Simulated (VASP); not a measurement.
Calculation: r2SCAN+rVV10, VASP's PBE PAW potentials (set 64) (plane waves; VASP).

VASP ran on this input.

POSCAR:
```
Yb
1
   -0.0000000000     2.6691947325     2.6691947325
    2.6691947325     0.0000000000     2.6691947325
    2.6691947325     2.6691947325    -0.0000000000
Yb
1
Direct
  0.0000000000   0.0000000000   1.0000000000
```

### KPOINTS
```
Automatic
0
G
 11 11 11
0 0 0
```

### INCAR
```
SYSTEM = Yb
PREC = Accurate
ENCUT = 520
EDIFF = 1E-6
NELM = 100
ALGO = Normal
LREAL = .FALSE.
LASPH = .TRUE.
ISMEAR = 1
SIGMA = 0.1
METAGGA = R2SCAN
LUSE_VDW = .TRUE.
BPARAM = 11.95
CPARAM = 0.0093
LMIXTAU = .TRUE.
LMAXMIX = 6
LWAVE = .FALSE.
LCHARG = .FALSE.
IBRION = 2
ISIF = 3
NSW = 60
EDIFFG = -0.01
```

POTCAR, in this order: Yb_2 (PBE.64 set). Program: vasp_std.

The resulting files:

### OSZICAR
```
       N       E                     dE             d eps       ncg     rms          rms(c)
DAV:   1    -0.288724629427E+02   -0.28872E+02   -0.46588E+03   944   0.914E+02
DAV:   2    -0.332760352199E+02   -0.44036E+01   -0.43453E+01  1152   0.520E+01
DAV:   3    -0.333023385525E+02   -0.26303E-01   -0.26302E-01  1248   0.451E+00
DAV:   4    -0.333023827368E+02   -0.44184E-04   -0.44184E-04  1208   0.167E-01
DAV:   5    -0.333023828455E+02   -0.10870E-06   -0.10853E-06  1240   0.620E-03    0.970E+00
DAV:   6    -0.330838282098E+02    0.21855E+00   -0.38071E-01   896   0.603E+00    0.549E+00
DAV:   7    -0.332489668456E+02   -0.16514E+00   -0.83405E-02   896   0.377E+00    0.216E-01
DAV:   8    -0.330979955678E+02    0.15097E+00   -0.57218E-02   896   0.288E+00    0.635E-02
DAV:   9    -0.332127236854E+02   -0.11473E+00   -0.39873E-02   912   0.170E+00    0.106E-01
DAV:  10    -0.332108334779E+02    0.18902E-02   -0.32605E-04  1224   0.205E-01    0.519E-02
DAV:  11    -0.331920936317E+02    0.18740E-01   -0.42719E-03   896   0.686E-01    0.190E-01
DAV:  12    -0.331918546437E+02    0.23899E-03   -0.80215E-05  1256   0.952E-02    0.212E-01
DAV:  13    -0.331917762811E+02    0.78363E-04   -0.14513E-04   928   0.972E-02    0.163E-01
DAV:  14    -0.331918655668E+02   -0.89286E-04   -0.13767E-04   952   0.115E-01    0.752E-02
DAV:  15    -0.331918814384E+02   -0.15872E-04   -0.93146E-06   976   0.325E-02    0.114E-01
DAV:  16    -0.331918776346E+02    0.38038E-05   -0.20569E-07   600   0.491E-03    0.115E-01
DAV:  17    -0.331918805871E+02   -0.29525E-05   -0.19839E-07   456   0.529E-03    0.109E-01
DAV:  18    -0.331918501182E+02    0.30469E-04   -0.57611E-05   896   0.744E-02    0.349E-02
DAV:  19    -0.331918461366E+02    0.39816E-05   -0.20756E-06  1112   0.157E-02    0.212E-02
DAV:  20    -0.331918525952E+02   -0.64587E-05   -0.21435E-06   928   0.136E-02    0.132E-02
DAV:  21    -0.331918460985E+02    0.64967E-05   -0.28183E-06   904   0.163E-02    0.512E-03
DAV:  22    -0.331918495939E+02   -0.34953E-05   -0.18538E-06   912   0.109E-02    0.162E-03
DAV:  23    -0.331918487843E+02    0.80959E-06   -0.23550E-08   448   0.163E-03
   1 F= -.33191849E+02 E0= -.33191765E+02  d E =-.331918E+02
```

### OUTCAR
```
------------------------ aborting loop because EDIFF is reached ----------------------------------------
  FORCE on cell =-STRESS in cart. coord.  units (eV):
  Direction    XX          YY          ZZ          XY          YZ          ZX
  --------------------------------------------------------------------------------------
  Total       -0.0025082     -0.0025082     -0.0025082      0.0000000     -0.0000000      0.0000000
  in kB       -0.1056565     -0.1056565     -0.1056565      0.0000000     -0.0000000      0.0000000
  external PRESSURE =      -0.1056565 kB  Pullay stress =       0.0000000 kB
  volume of cell :       38.03
      direct lattice vectors                 reciprocal lattice vectors
     0.000000000  2.669194732  2.669194732    -0.187322414  0.187322414  0.187322414
     2.669194732  0.000000000  2.669194732     0.187322414 -0.187322414  0.187322414
     2.669194732  2.669194732  0.000000000     0.187322414  0.187322414 -0.187322414
 POSITION                                       TOTAL-FORCE (eV/Angst)
 -----------------------------------------------------------------------------------
      0.00000      0.00000      0.00000         0.000000      0.000000      0.000000
 -----------------------------------------------------------------------------------
    total drift:                               -0.000000     -0.000000     -0.000000
  FREE ENERGIE OF THE ION-ELECTRON SYSTEM (eV)
  ---------------------------------------------------
  free  energy   TOTEN  =       -33.1918487843 eV

  energy  without entropy=      -33.1915971861  energy(sigma->0) =      -33.19176492

 reached required accuracy - stopping structural energy minimisation
```
(Selected blocks of OUTCAR.)

The 4f electrons are frozen in the core of the potential for divalent Yb, so the 4f levels are missing from the bands. The 4f shell of divalent Yb is full and carries no moment.

The crystal is Yb metal in the fcc structure. It was relaxed first, which changed the volume by -8 %. The start is the result of an earlier pass.
